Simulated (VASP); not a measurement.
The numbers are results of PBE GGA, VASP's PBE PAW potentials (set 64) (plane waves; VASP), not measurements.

The input files of a VASP run:

POSCAR:
```
Li2O
1
    0.0000000000     2.3100000000     2.3100000000
    2.3100000000     0.0000000000     2.3100000000
    2.3100000000     2.3100000000     0.0000000000
Li O
2 1
Direct
  0.2500000000   0.2500000000   0.2500000000
  0.7500000000   0.7500000000   0.7500000000
  0.0000000000   0.0000000000   0.0000000000
```

KPOINTS:
```
Automatic mesh
0
Gamma
9 9 9
0 0 0
```

### INCAR
```
! general
SYSTEM  =  Li2O
PREC    =  Accurate
ENCUT   =  520   ! plane-wave cut-off (eV)
LREAL   =  F   ! projection in real space or not
LASPH   =  T

! electronic loop
EDIFF   =  1E-2   ! SCF stop (eV)
NELM    =  100
ALGO    =  Normal

! smearing
ISMEAR  =  0
SIGMA   =  0.05

! functional
GGA     =  PE   ! PBE

! ions
ISIF    =  2

! output
LWAVE   =  F
LCHARG  =  F
```

POTCAR, in this order: Li_sv O (PBE.64 set). Program: vasp_std.

Task: Predict the energy per atom (σ→0).

Result: 
```yaml
energy per atom (σ→0): -4.783 eV/atom
```

### OSZICAR
```
...
DAV:   2    -0.109668490246E+02   -0.54098E+02   -0.51966E+02   810   0.243E+02
DAV:   3    -0.160676095369E+02   -0.51008E+01   -0.50832E+01  1264   0.619E+01
DAV:   4    -0.161243992264E+02   -0.56790E-01   -0.56735E-01   904   0.776E+00
DAV:   5    -0.161250564008E+02   -0.65717E-03   -0.65712E-03   886   0.563E-01    0.749E+00
DAV:   6    -0.143809234502E+02    0.17441E+01   -0.97245E+00   702   0.198E+01    0.288E+00
DAV:   7    -0.143480786951E+02    0.32845E-01   -0.23384E-01   794   0.409E+00    0.148E+00
DAV:   8    -0.143476264687E+02    0.45223E-03   -0.58856E-02   848   0.303E+00
   1 F= -.14347626E+02 E0= -.14347626E+02  d E =-.819178E-15
```

The compound is Li2O in the antifluorite structure. The cell was not relaxed at this level. The run is one of a series of settings (EDIFF = 1E-2 against the base run), some of them coarse on purpose. With this loose EDIFF the SCF loop stops before the density has settled, so the last digits of the energy aren't converged, and the run's stress shouldn't be used.
